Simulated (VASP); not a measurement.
Input for VASP

KPOINTS:
```
Automatic mesh
0
Gamma
10 10 10
0 0 0
```

**INCAR**
```
SYSTEM = Sn
PREC = Accurate; ENCUT = 520; LREAL = .FALSE.
LASPH = .TRUE.
EDIFF = 1E-7; NELM = 100; ALGO = Normal
LMAXMIX = 4
ISMEAR = 1; SIGMA = 0.1
GGA = CX; LUSE_VDW = .TRUE.; AGGAC = 0.0
ISIF = 2
LWAVE = .FALSE.; LCHARG = .FALSE.
```

**POSCAR**
```
Sn
4.5850410
  0.0000000000   0.7071068378   0.7071068378
  0.7071068378   0.0000000000   0.7071068378
  0.7071068378   0.7071068378   0.0000000000
Sn
2
Direct
  0.0000000000   0.0000000000   0.0000000000
  0.2500000000   0.2500000000   0.2500000000
```

POTCAR, in this order: Sn_d (PBE.64 set). Program: vasp_std.

Task: Write an equivalent input for Quantum ESPRESSO's pw.x.

Result: One equivalent input (not run):
```
&CONTROL
  calculation = 'scf'
  pseudo_dir = './pseudo'
  outdir = './out'
  tprnfor = .true.
  tstress = .true.
/
&SYSTEM
  ibrav = 0
  nat = 2
  ntyp = 1
  ecutwfc = 72
  occupations = 'smearing'
  smearing = 'methfessel-paxton'
  degauss = 0.00735
  input_dft = 'vdw-df-cx'
/
&ELECTRONS
  conv_thr = 7.3e-09
  electron_maxstep = 100
/
ATOMIC_SPECIES
  Sn 118.710 Sn.upf
CELL_PARAMETERS angstrom
     0.0000000    3.2421138    3.2421138
     3.2421138    0.0000000    3.2421138
     3.2421138    3.2421138    0.0000000
ATOMIC_POSITIONS crystal
  Sn   0.0000000  0.0000000  0.0000000
  Sn   0.2500000  0.2500000  0.2500000
K_POINTS automatic
  10 10 10 0 0 0
```
What does not carry over: the potentials are each code's own (VASP's PAW set, PseudoDojo norm-conserving files in pw.x), so ENCUT and ecutwfc are chosen apart and not converted; conv_thr bounds pw.x's estimated SCF error, while EDIFF bounds the energy change between steps.

The compound is Sn in the diamond structure, grey tin, stable below 13 °C. This cell is one point of a volume scan, at 0.97 of the reference volume.
